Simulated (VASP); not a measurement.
Output of a VASP run:

File OSZICAR:
```
...
DAV:  12    -0.326024474043E+02   -0.15606E-04   -0.20869E-06   471   0.329E-03    0.150E-03
DAV:  13    -0.326024692241E+02   -0.21820E-04   -0.40670E-06   492   0.379E-03    0.909E-04
DAV:  14    -0.326024714538E+02   -0.22297E-05   -0.60405E-07   504   0.191E-03
   4 F= -.32602471E+02 E0= -.32602471E+02  d E =-.405866E-01
       N       E                     dE             d eps       ncg     rms          rms(c)
DAV:   1    -0.325917372336E+02    0.10732E-01   -0.51712E+00   685   0.663E+00    0.480E-01
DAV:   2    -0.326035195638E+02   -0.11782E-01   -0.13261E-01   773   0.138E+00    0.194E-01
DAV:   3    -0.326040217023E+02   -0.50214E-03   -0.76411E-03  1015   0.206E-01    0.141E-01
DAV:   4    -0.326040304929E+02   -0.87906E-05   -0.20576E-04   794   0.565E-02    0.806E-02
DAV:   5    -0.326041084360E+02   -0.77943E-04   -0.24947E-04   714   0.632E-02    0.224E-02
DAV:   6    -0.326041343387E+02   -0.25903E-04   -0.61193E-05   848   0.239E-02    0.179E-02
DAV:   7    -0.326041685904E+02   -0.34252E-04   -0.10423E-05   450   0.131E-02    0.863E-03
DAV:   8    -0.326041931226E+02   -0.24532E-04   -0.62169E-06   504   0.706E-03    0.592E-03
DAV:   9    -0.326042124349E+02   -0.19312E-04   -0.27105E-06   471   0.423E-03    0.385E-03
DAV:  10    -0.326042373408E+02   -0.24906E-04   -0.48963E-06   502   0.555E-03    0.139E-03
DAV:  11    -0.326042469026E+02   -0.95618E-05   -0.16766E-06   495   0.292E-03
   5 F= -.32604247E+02 E0= -.32604247E+02  d E =-.423620E-01
       N       E                     dE             d eps       ncg     rms          rms(c)
DAV:   1    -0.326040094595E+02    0.22788E-03   -0.12598E+00   684   0.332E+00    0.228E-01
DAV:   2    -0.326068057760E+02   -0.27963E-02   -0.32410E-02   755   0.699E-01    0.907E-02
DAV:   3    -0.326069172126E+02   -0.11144E-03   -0.19327E-03  1029   0.103E-01    0.638E-02
DAV:   4    -0.326068981284E+02    0.19084E-04   -0.33632E-05   712   0.255E-02    0.404E-02
DAV:   5    -0.326068851334E+02    0.12995E-04   -0.67513E-05   789   0.375E-02    0.145E-02
DAV:   6    -0.326068882023E+02   -0.30689E-05   -0.24313E-05   696   0.139E-02
   6 F= -.32606888E+02 E0= -.32606888E+02  d E =-.264130E-02
       N       E                     dE             d eps       ncg     rms          rms(c)
DAV:   1    -0.325921907431E+02    0.14694E-01   -0.75080E+00   684   0.812E+00    0.563E-01
DAV:   2    -0.326090211832E+02   -0.16830E-01   -0.19495E-01   773   0.171E+00    0.226E-01
DAV:   3    -0.326096837086E+02   -0.66253E-03   -0.11424E-02  1032   0.251E-01    0.160E-01
DAV:   4    -0.326095652164E+02    0.11849E-03   -0.22531E-04   836   0.647E-02    0.994E-02
DAV:   5    -0.326094621759E+02    0.10304E-03   -0.36636E-04   782   0.901E-02    0.366E-02
DAV:   6    -0.326094741001E+02   -0.11924E-04   -0.15829E-04   816   0.341E-02    0.220E-02
DAV:   7    -0.326094749028E+02   -0.80277E-06   -0.74848E-06   501   0.144E-02
   7 F= -.32609475E+02 E0= -.32609475E+02  d E =-.522800E-02
       N       E                     dE             d eps       ncg     rms          rms(c)
DAV:   1    -0.326088401504E+02    0.63395E-03   -0.63318E-01   684   0.256E+00    0.231E-01
DAV:   2    -0.326108494586E+02   -0.20093E-02   -0.22452E-02   745   0.572E-01    0.850E-02
DAV:   3    -0.326108762667E+02   -0.26808E-04   -0.83709E-04  1013   0.834E-02    0.684E-02
DAV:   4    -0.326108691972E+02    0.70695E-05   -0.36448E-05   626   0.213E-02
   8 F= -.32610869E+02 E0= -.32610869E+02  d E =-.139429E-02
```

### OUTCAR
```
------------------------ aborting loop because EDIFF is reached ----------------------------------------
  FORCE on cell =-STRESS in cart. coord.  units (eV):
  Direction    XX          YY          ZZ          XY          YZ          ZX
  --------------------------------------------------------------------------------------
  Total        0.8616318     -2.1686945     -0.2262253      0.0000000      0.0000000      0.0000000
  in kB        1.2388578     -3.1181580     -0.3252676      0.0000000      0.0000000      0.0000000
  external PRESSURE =      -0.7348559 kB  Pullay stress =       0.0000000 kB
  volume of cell :     1114.32
      direct lattice vectors                 reciprocal lattice vectors
     5.082810700  0.000000000  0.000000000     0.196741539  0.000000000  0.000000000
     0.000000000  7.188179745  0.000000000     0.000000000  0.139117278  0.000000000
     0.000000000  0.000000000 30.499167063     0.000000000  0.000000000  0.032787781
 POSITION                                       TOTAL-FORCE (eV/Angst)
 -----------------------------------------------------------------------------------
      0.00000      0.00000      9.04764         0.000000      0.000000      0.016405
      2.54141      3.59409     11.32589         0.000000      0.000000      0.015708
      0.00000      0.00000     13.99165         0.000000      0.000000      0.023510
      2.54141      3.59409     16.50752         0.000000      0.000000     -0.023510
      0.00000      0.00000     19.17328         0.000000      0.000000     -0.015708
      2.54141      3.59409     21.45152         0.000000      0.000000     -0.016405
      2.54141      0.00000     11.39996         0.000000      0.000000      0.013877
      0.00000      3.59409      8.89494         0.000000      0.000000     -0.020194
      2.54141      0.00000     16.51267         0.000000      0.000000      0.023832
      0.00000      3.59409     13.98650         0.000000      0.000000     -0.023832
      2.54141      0.00000     21.60422         0.000000      0.000000      0.020194
      0.00000      3.59409     19.09921         0.000000      0.000000     -0.013877
 -----------------------------------------------------------------------------------
    total drift:                                0.000000      0.000000     -0.000000
  FREE ENERGIE OF THE ION-ELECTRON SYSTEM (eV)
  ---------------------------------------------------
  free  energy   TOTEN  =       -32.6108691972 eV

  energy  without entropy=      -32.6108691972  energy(sigma->0) =      -32.61086920

 reached required accuracy - stopping structural energy minimisation
```
(Selected blocks of OUTCAR.)

POSCAR:
```
KI(110) slab
1
    5.0828107003    -0.0000000000    -0.0000000000
   -0.0000000000     7.1881797454     0.0000000000
    0.0000000000     0.0000000000    30.4991670629
K I
6 6
Direct
  0.0000000000   0.0000000000   0.2916820000
  0.5000000000   0.5000000000   0.3750090000
  0.0000000000   0.0000000000   0.4583360000
  0.5000000000   0.5000000000   0.5416640000
  0.0000000000   0.0000000000   0.6249910000
  0.5000000000   0.5000000000   0.7083180000
  0.5000000000   0.0000000000   0.3750090000
  0.0000000000   0.5000000000   0.2916820000
  0.5000000000   0.0000000000   0.5416640000
  0.0000000000   0.5000000000   0.4583360000
  0.5000000000   0.0000000000   0.7083180000
  0.0000000000   0.5000000000   0.6249910000
```

**Question.** Reconstruct the remaining input files.

**Answer.** One answer among several that fit: the input of the run itself, PBE GGA, plane waves, VASP's PBE PAW potentials (set 64).

### KPOINTS
```
Automatic mesh
0
Gamma
4 3 1
0 0 0
```

INCAR:
```
ALGO  =  Normal
DIPOL  =  0.5 0.5 0.5
EDIFF  =  1E-5
EDIFFG  =  -0.03
ENCUT  =  400
GGA  =  PE
IBRION  =  2
IDIPOL  =  3
ISIF  =  2
ISMEAR  =  0
LASPH  =  .True.
LCHARG  =  .False.
LDIPOL  =  .True.
LMAXMIX  =  4
LREAL  =  .False.
LWAVE  =  .True.
NELM  =  100
NELMIN  =  4
NSW  =  50
PREC  =  Normal
SIGMA  =  0.05
SYSTEM  =  KI(110) slab
```

POTCAR, in this order: K_sv I (PBE.64 set). Program: vasp_std.

The cell is a thin slab with vacuum, built from KI (rock salt): (110) face.
